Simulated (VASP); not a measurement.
Crystal: Be3CdTe4.

```
Be Cd Te
1.0
     5.30091    0.00000    0.00000
     0.00000    5.30091    0.00000
     0.00000    0.00000    5.30091
Be Cd Te
3 1 4
Direct
  0.00000 0.50000 0.50000
  0.50000 0.00000 0.50000
  0.50000 0.50000 0.00000
  0.00000 0.00000 0.00000
  0.50000 0.50000 0.50000
  0.50000 0.00000 0.00000
  0.00000 0.00000 0.50000
  0.00000 0.50000 0.00000
```

The cell was built by a generator and needn't be a form met in nature.

```yaml
Program: VASP 6.6.1
Task: relaxation of cell and atoms
Functional: PBE
Potentials_or_basis: VASP PAW PBE potentials, release 64 (Be, Cd, Te)
Cutoff: 520 eV
k_mesh: 3 × 3 × 3
Occupations: gaussian, width 0.15 eV
Spin: no spin polarisation
```

At the start: pressure 15.7 GPa; volume 18.62 Å³/atom.

**Question.** How do energy, volume and symmetry change on relaxing?

**Answer.** Over 3 steps the energy falls by 147.9 meV/atom and the volume is 22.13 Å³/atom (+18.9 %); space group Pm-3m (No. 221, to 0.05 Å).

The path:
```
step  energy change (eV)  largest force (eV/Å)  pressure (GPa)  volume (Å³)
   1              0.0000                0.0000           15.65       148.95
   2             -0.9884                0.0000           -3.95       191.70
   3             -1.1830                0.0000            0.06       177.06
```

Final structure:
```
Be Cd Te
1.0
     5.61529    0.00000    0.00000
     0.00000    5.61529    0.00000
     0.00000    0.00000    5.61529
Be Cd Te
3 1 4
Direct
  0.00000 0.50000 0.50000
  0.50000 0.00000 0.50000
  0.50000 0.50000 0.00000
  0.00000 0.00000 0.00000
  0.50000 0.50000 0.50000
  0.50000 0.00000 0.00000
  0.00000 0.00000 0.50000
  0.00000 0.50000 0.00000
```

Caveat: the k mesh is coarse (spacing up to 0.40 Å⁻¹), so the values aren't converged; the volume moved by over 15 % at a fixed basis, so the end points are rough; the relaxation stopped at a loose force limit of 0.08 eV/Å, so its end isn't a converged minimum.

The PBE cell relaxation behind this (8 atoms in its input) took 12 s on 4 MPI ranks of Intel Xeon Platinum 8259CL (Skylake/Cascade Lake). Command: `mpirun -np 4 vasp_std > vasp.out`. The host was shared with other jobs, which can slow a run.
